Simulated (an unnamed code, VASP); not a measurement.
# H2C9 (C(110) slab, H on the bottom face, stepped) in two plane-wave programs

One calculation is typed for both programs; each brings its own data sets. How far apart do they land? Of the first pair: The structure shown is the start of the unnamed-code relaxation below; VASP solves that cell, so the two are compared at the walk's first step.

Main program and level: unnamed code; plane waves, with VASP 6.6.1 beside it; PBE with D3(BJ).

**1. The starting structure**

The cell holds 132 atoms: 108 C and 24 H. Cell: a = 10.089 Å, b = 10.701 Å, c = 15.934 Å, α = 90.0°, β = 90.0°, γ = 90.0°. It derives from C (diamond-structure). As first built, before any earlier steps moved the atoms or strained the cell (in the runner's words): diamond-structure C (a = 3.567 A), (110) slab of 5 atomic planes, 4 x 3 surface cells, H on the broken bonds of the bottom face; the top repeat layer removed from half of the cell (two steps); displaced by a Gaussian of 0.02 A. Vacuum lies along c.

**2. The unnamed code: relaxation, PBE with D3(BJ)**

The unnamed code runs on its default PAW (the set named soft_2) files.

The two programs are compared at the cell with which this relaxation starts, whose forces are those of its first step.

input.yaml

```yaml
crystal:
  lattice:
    - [10.08899955396966, 0.0, 0.0]
    - [0.0, 10.701000000000002, 0.0]
    - [0.0, 0.0, 15.934481050196052]
  atoms:
    - { symbol: C, position: [0.871960493483454, 0.1709101966486393, 0.37052825986913246] }
    - { symbol: C, position: [0.0006645556402791694, 0.08151948104699593, 0.36931044130111657] }
    - { symbol: C, position: [0.9959661331453951, 0.002154816542570976, 0.4489488854300827] }
    - { symbol: C, position: [0.8753155192008866, 0.25286531403491314, 0.44926658542487236] }
    - { symbol: C, position: [0.8751837597004034, 0.16563259834513078, 0.5263758595534548] }
    - { symbol: C, position: [1.0453679597384569e-05, 0.08638318383752822, 0.5276613691198407] }
    - { symbol: C, position: [0.9999486446313497, 0.0003060283136426964, 0.6056086491136874] }
    - { symbol: C, position: [0.8737799900506743, 0.24837705527119291, 0.6062932957590336] }
    - { symbol: C, position: [0.00031556309123928646, 0.08581080908658699, 0.686333285250187] }
    - { symbol: C, position: [0.12706631956333506, 0.16595531104894023, 0.3716451632878852] }
    - { symbol: C, position: [0.24738648244362954, 0.08544488680980532, 0.37050018285969855] }
    - { symbol: C, position: [0.24823763158528597, 0.004882524339870292, 0.44970977461423656] }
    - { symbol: C, position: [0.12364930920557156, 0.25338090471519453, 0.4482839770744144] }
    - { symbol: C, position: [0.12511363458263292, 0.16550267344792818, 0.5283577053148354] }
    - { symbol: C, position: [0.2488272093482436, 0.08586738697544705, 0.5272033540680181] }
    - { symbol: C, position: [0.2521426197164663, 0.0016952708802700962, 0.6083364193693306] }
    - { symbol: C, position: [0.1260570887859689, 0.24863817558274676, 0.6072207099531292] }
    - { symbol: C, position: [0.12350810200100494, 0.16620740498391362, 0.6890288770003977] }
    - { symbol: C, position: [0.24824874183782347, 0.085722245575855, 0.6861869374363971] }
    - { symbol: C, position: [0.8728751229990818, 0.5007994291835758, 0.37113577665275244] }
    - { symbol: C, position: [0.9998330534346996, 0.4170594883394075, 0.370041297585207] }
    - { symbol: C, position: [0.9986650843031905, 0.3353790072773202, 0.4453354463289996] }
    - { symbol: C, position: [0.8772365326536498, 0.58259530331478, 0.4484118573420186] }
    - { symbol: C, position: [0.8734814766557084, 0.5007632302133846, 0.527435794648381] }
    - { symbol: C, position: [0.9979529003237108, 0.418110942437493, 0.530614781893239] }
    - { symbol: C, position: [0.9969781426198159, 0.336529599325141, 0.6060702091545429] }
    - { symbol: C, position: [0.8743702158445893, 0.5866352299504425, 0.6065235798627958] }
    - { symbol: C, position: [0.9993021806130263, 0.4145572962478416, 0.686093600804955] }
    - { symbol: C, position: [0.3742150922315296, 0.16701513242273425, 0.36792060258173076] }
    - { symbol: C, position: [0.4988584007508162, 0.08113509394394185, 0.37165830109901515] }
[... 96 atom lines left out ...]
    - { symbol: H, position: [0.6286296480383162, 0.5604008955527389, 0.31570972034902317] }
    - { symbol: H, position: [0.750803421675292, 0.3562140701382532, 0.3131197844323197] }
    - { symbol: H, position: [0.3740561786476492, 0.8882364278044819, 0.3132583873887231] }
    - { symbol: H, position: [0.49747012796107926, 0.6900279750403453, 0.3144692265822352] }
    - { symbol: H, position: [0.6224521492189489, 0.894965776538458, 0.3134219384199343] }
    - { symbol: H, position: [0.7521203102053529, 0.6933286516373901, 0.3134709764975257] }
kpoints:
  mp_grid:
    grid: [1, 1, 1]
hamiltonian:
  xc: pbe
  dispersion: d3bj
scf:
  occupations:
    method: gaussian
    width: 0.05
relax:
  f_tol: 0.05
  max_steps: 113
  constraints:
    - { sites: [0, 1, 2, 3, 9, 10, 11, 12, 19, 20, 21, 22, 28, 29, 30, 31, 37, 38, 39, 40, 47, 48, 49, 50, 56, 57, 58, 59, 64, 65, 66, 67, 73, 74, 76, 83, 84, 85, 86, 91, 92, 93, 100, 101, 102, 103, 108, 109, 110, 111, 112, 113, 114, 115, 116, 117, 118, 119, 120, 121, 122, 123, 124, 125, 126, 127, 128, 129, 130, 131], fix: xyz }
output:
  forces: true
```

On the command line:

```sh
$ python workflow.py
```

This run, without the script's others, took 90 s on 4 threads of Arm Neoverse V2, shared host.

**3. VASP: single point, PBE with D3(BJ), start cell, pair 1**

The same cell, functional, mesh and smearing now go to VASP, with its own data sets.

Lines of VASP's logs that name or quote its potential files are left out.

INCAR

```
SYSTEM = H2C9
PREC = Accurate
ENCUT = 520
EDIFF = 1E-06
NELM = 120
ISMEAR = 0
SIGMA = 0.05
LREAL = Auto
ALGO = Normal
GGA = PE
IVDW = 12
NBANDS = 320
LORBIT = 11
LWAVE = .FALSE.
LCHARG = .FALSE.
ISIF = 2
LASPH = .TRUE.
GGA_COMPAT = .FALSE.
EFERMI = MIDGAP
```

POSCAR

```
H2C9
1.0
   10.0890000000      0.0000000000      0.0000000000
    0.0000000000     10.7010000000      0.0000000000
    0.0000000000      0.0000000000     15.9344810000
C H
108 24
Direct
    0.8719595599      0.1709092608      0.3705297964
    0.0006640896      0.0815157462      0.3693123108
    0.9959659035      0.0021586768      0.4489509260
    0.8753196551      0.2528642183      0.4492647109
    0.8751808901      0.1656293804      0.5263742195
    0.0000099118      0.0863844501      0.5276607377
    0.9999504411      0.0003083824      0.6056111900
    0.8737833284      0.2483786562      0.6062952411
    0.0003171771      0.0858144099      0.6863355010
    0.1270690851      0.1659564527      0.3716468707
    0.2473882446      0.0854406130      0.3704984179
    0.2482406581      0.0048780488      0.4497102855
    0.1236495193      0.2533781890      0.4482857019
    0.1251164635      0.1654985515      0.5283573403
    0.2488254535      0.0858704794      0.5272026117
    0.2521459015      0.0016914307      0.6083348432
    0.1260580831      0.2486403140      0.6072177688
    0.1235107543      0.1662087655      0.6890277757
    0.2482505699      0.0857209607      0.6861848842
    0.8728714441      0.5008036632      0.3711385391
    0.9998314997      0.4170638258      0.3700402919
    0.9986619090      0.3353798710      0.4453361236
    0.8772326296      0.5825997570      0.4484112159
    0.8734859748      0.5007662835      0.5274348126
    0.9979482605      0.4181104570      0.5306165918
    0.9969769055      0.3365292963      0.6060693160
    0.8743681237      0.5866367629      0.6065211663
    0.9993061750      0.4145593870      0.6860907487
    0.3742194469      0.1670124287      0.3679191057
    0.4988601447      0.0811326044      0.3716594221
[... 96 atom lines left out ...]
    0.6286252354      0.5603962247      0.3157115691
    0.7508078105      0.3562097000      0.3131197056
    0.3740608584      0.8882347444      0.3132577710
    0.4974724948      0.6900289693      0.3144689808
    0.6224501933      0.8949630876      0.3134209392
    0.7521161661      0.6933277264      0.3134711447
```

KPOINTS

```
Automatic mesh
0
Gamma
1 1 1
0 0 0
```

PAW data sets: C and H (PBE family, release 64).

On the command line:

```sh
$ export OMP_NUM_THREADS=3
$ mpirun -np 1 vasp_gam
```

What it wrote:

```text
[banner, memory and clock lines left out]
running    1 mpi-ranks, on    1 nodes
[...]
Offloading initialized ...    1 GPUs detected
[...]
LDA part: xc-table for (Slater+PW92), standard interpolation
 POSCAR, INCAR and KPOINTS ok, starting setup
[...]
entering main loop
       N       E                     dE             d eps       ncg     rms          rms(c)
DAV:   1     0.436681485560E+04    0.43668E+04   -0.23605E+05   640   0.133E+03
DAV:   2    -0.506086406073E+03   -0.48729E+04   -0.46206E+04   904   0.325E+02
DAV:   3    -0.104087755152E+04   -0.53479E+03   -0.52700E+03   800   0.113E+02
DAV:   4    -0.105946676267E+04   -0.18589E+02   -0.18508E+02   832   0.233E+01
[...]
DAV:  35    -0.101304876679E+04   -0.50388E-05   -0.28433E-07   536   0.503E-04    0.250E-04
DAV:  36    -0.101304876835E+04   -0.15526E-05   -0.78440E-08   504   0.301E-04    0.141E-04
DAV:  37    -0.101304876860E+04   -0.25694E-06   -0.32453E-08   504   0.198E-04
   1 F= -.10299558E+04 E0= -.10299179E+04  d E =-.758027E-01
```

From OUTCAR (step 3):

```text
  FREE ENERGIE OF THE ION-ELECTRON SYSTEM (eV)
  ---------------------------------------------------
  free  energy   TOTEN  =     -1029.9558034861 eV

  energy  without entropy=    -1029.8800008083  energy(sigma->0) =    -1029.91790215
```

Dispersion corrections of this kind ignore metallic screening and tend to overbind metals.

**4. Comparison**

Known differences besides the potentials themselves: the unnamed code takes its cutoff from its data sets, VASP runs at 520 eV. Total energies have different zeros and are not compared.

Forces on 8 of the 132 atoms, those with the largest forces and the largest differences (eV/Å; atoms numbered as in POSCAR):

| atom | unnamed code x, y, z | VASP x, y, z |
| --- | --- | --- |
| C19 | 3.061, 3.901, -1.107 | 3.073, 3.883, -1.080 |
| C28 | 2.995, 3.830, -1.505 | 2.975, 3.838, -1.480 |
| C46 | -2.747, -4.092, -1.365 | -2.751, -4.075, -1.340 |
| C47 | 2.503, 4.327, -1.263 | 2.504, 4.309, -1.237 |
| C49 | -0.640, 4.568, 2.814 | -0.642, 4.556, 2.792 |
| C56 | 3.184, 3.873, -1.800 | 3.164, 3.880, -1.770 |
| C64 | 0.544, 6.443, 1.217 | 0.553, 6.455, 1.263 |
| C73 | -2.631, -3.454, -1.880 | -2.598, -3.455, -1.857 |

The forces differ by 12 meV/Å r.m.s., which is 0.8 % of the r.m.s. force of 1.462 eV/Å (both taken over all components). Where the cell holds vacuum, a pressure given here is an average over it and none of the material.

**5. The unnamed code: relaxation, PBE with D3(BJ)**

This run makes the geometry at which the two programs are then compared.

The structure compared here is the end of the unnamed-code relaxation.

This is the run of step 2 again, met here at its other cell.

**6. VASP: single point, PBE with D3(BJ), relaxed atoms in a fixed cell, pair 2**

The same cell, functional, mesh and smearing now go to VASP, with its own data sets.

INCAR is that of step 3.

POSCAR

```
H2C9
1.0
   10.0890000000      0.0000000000      0.0000000000
    0.0000000000     10.7010000000      0.0000000000
    0.0000000000      0.0000000000     15.9344810000
C H
108 24
Direct
    0.8719600000      0.1709100000      0.3705300000
    0.0006600000      0.0815200000      0.3693100000
    0.9959700000      0.0021500000      0.4489500000
    0.8753200000      0.2528700000      0.4492700000
    0.8770300000      0.1673800000      0.5276000000
    0.9994800000      0.0855900000      0.5253100000
    0.9959200000      0.0015200000      0.6066200000
    0.8834300000      0.2443900000      0.6056300000
    0.9959400000      0.1106300000      0.6663000000
    0.1270700000      0.1659600000      0.3716500000
    0.2473900000      0.0854400000      0.3705000000
    0.2482400000      0.0048800000      0.4497100000
    0.1236500000      0.2533800000      0.4482800000
    0.1232600000      0.1695400000      0.5264600000
    0.2490800000      0.0859000000      0.5268000000
    0.2491800000      0.9953700000      0.6065800000
    0.1243600000      0.2572100000      0.6069800000
    0.1205300000      0.1604400000      0.6741900000
    0.2540400000      0.0912400000      0.6741900000
    0.8728800000      0.5008000000      0.3711400000
    0.9998300000      0.4170600000      0.3700400000
    0.9986700000      0.3353800000      0.4453400000
    0.8772400000      0.5826000000      0.4484100000
    0.8776900000      0.4991400000      0.5271000000
    0.0005800000      0.4175100000      0.5243000000
    0.9960200000      0.3353200000      0.6063800000
    0.8841900000      0.5760600000      0.6055700000
    0.9941500000      0.4455400000      0.6653100000
    0.3742200000      0.1670200000      0.3679200000
    0.4988600000      0.0811400000      0.3716600000
[... 96 atom lines left out ...]
    0.6286300000      0.5604000000      0.3157100000
    0.7508000000      0.3562100000      0.3131200000
    0.3740600000      0.8882400000      0.3132600000
    0.4974700000      0.6900300000      0.3144700000
    0.6224500000      0.8949700000      0.3134200000
    0.7521200000      0.6933300000      0.3134700000
```

KPOINTS is that of step 3.

What it wrote:

```text
[... set-up lines as in an earlier step ...]
 entering main loop
       N       E                     dE             d eps       ncg     rms          rms(c)
DAV:   1     0.435263426173E+04    0.43526E+04   -0.23775E+05   656   0.133E+03
DAV:   2    -0.542744591087E+03   -0.48954E+04   -0.46544E+04   920   0.326E+02
DAV:   3    -0.105930706301E+04   -0.51656E+03   -0.50997E+03   792   0.111E+02
DAV:   4    -0.107680354333E+04   -0.17496E+02   -0.17419E+02   872   0.226E+01
[...]
DAV:  26    -0.102611027247E+04   -0.48432E-05   -0.36238E-07   536   0.761E-04    0.276E-04
DAV:  27    -0.102611027529E+04   -0.28207E-05   -0.17817E-07   536   0.446E-04    0.263E-04
DAV:  28    -0.102611027570E+04   -0.40566E-06   -0.43338E-08   520   0.244E-04
   1 F= -.10429366E+04 E0= -.10429366E+04  d E =-.182673E-67
```

OUTCAR, selected parts (step 6):

```text
  FREE ENERGIE OF THE ION-ELECTRON SYSTEM (eV)
  ---------------------------------------------------
  free  energy   TOTEN  =     -1042.9366296954 eV

  energy  without entropy=    -1042.9366296954  energy(sigma->0) =    -1042.93662970
```

**7. Side by side**

The two programs side by side:

| quantity | unnamed code | VASP | difference |
| --- | --- | --- | --- |
| gap on the k mesh (eV) | 1.237 | 1.237 | -0.001 |

Forces on 10 of the 132 atoms, those with the largest forces and the largest differences (eV/Å; atoms numbered as in POSCAR):

| atom | unnamed code x, y, z | VASP x, y, z |
| --- | --- | --- |
| C1 | 1.264, -2.802, 0.172 | 1.267, -2.798, 0.166 |
| C2 | -0.681, 2.669, 0.954 | -0.686, 2.672, 0.942 |
| C28 | -0.045, 0.026, 0.030 | -0.104, 0.019, 0.047 |
| C29 | -0.003, -1.878, 2.858 | -0.004, -1.868, 2.853 |
| C40 | -2.748, 0.528, 0.139 | -2.764, 0.521, 0.134 |
| C47 | 0.008, 0.010, -0.019 | -0.044, 0.002, 0.019 |
| C49 | -0.625, 4.488, 2.654 | -0.631, 4.479, 2.632 |
| C74 | 1.065, -3.214, 0.677 | 1.073, -3.220, 0.679 |
| C82 | 0.002, -0.013, -0.003 | 0.049, -0.006, 0.037 |
| H120 | 0.093, -1.484, -2.414 | 0.092, -1.486, -2.421 |

The forces differ by 15 meV/Å r.m.s., which is 2.0 % of the r.m.s. force of 0.741 eV/Å (both taken over all components). A gap on the mesh is an upper bound, since the band edges may lie between its points. Where the cell holds vacuum, a pressure given here is an average over it and none of the material.

**8. Results**

```json
{
  "r.m.s. force difference (single point, PBE with D3(BJ), start cell, pair 1)": "0.82 % of the r.m.s. force",
  "r.m.s. force difference (single point, PBE with D3(BJ), relaxed atoms in a fixed cell, pair 2)": "2.0 % of the r.m.s. force"
}
```

**Reading.** The r.m.s. force difference is 2.0 % of the r.m.s. force (single point, PBE with D3(BJ), relaxed atoms in a fixed cell, pair 2), within the 3 % picked in this series as the mark of a large difference. How closely two codes agree says nothing of how well the functional describes the real material.

[Lines on the potential files, build, host, timing and source positions are cut from VASP's logs without a mark.]

[Logs are printed without paths, hosts, clocks, repeated set-up lines and the standing remarks that a program may print on its own settings, such as how far it seeks lower states.]

[Hosts, paths, dates, database ids (printed as entryN), source tags and the programs' standing remarks are cut or masked in the printed files.]

[VASP runs that did not converge can be left out without a line of their own.]
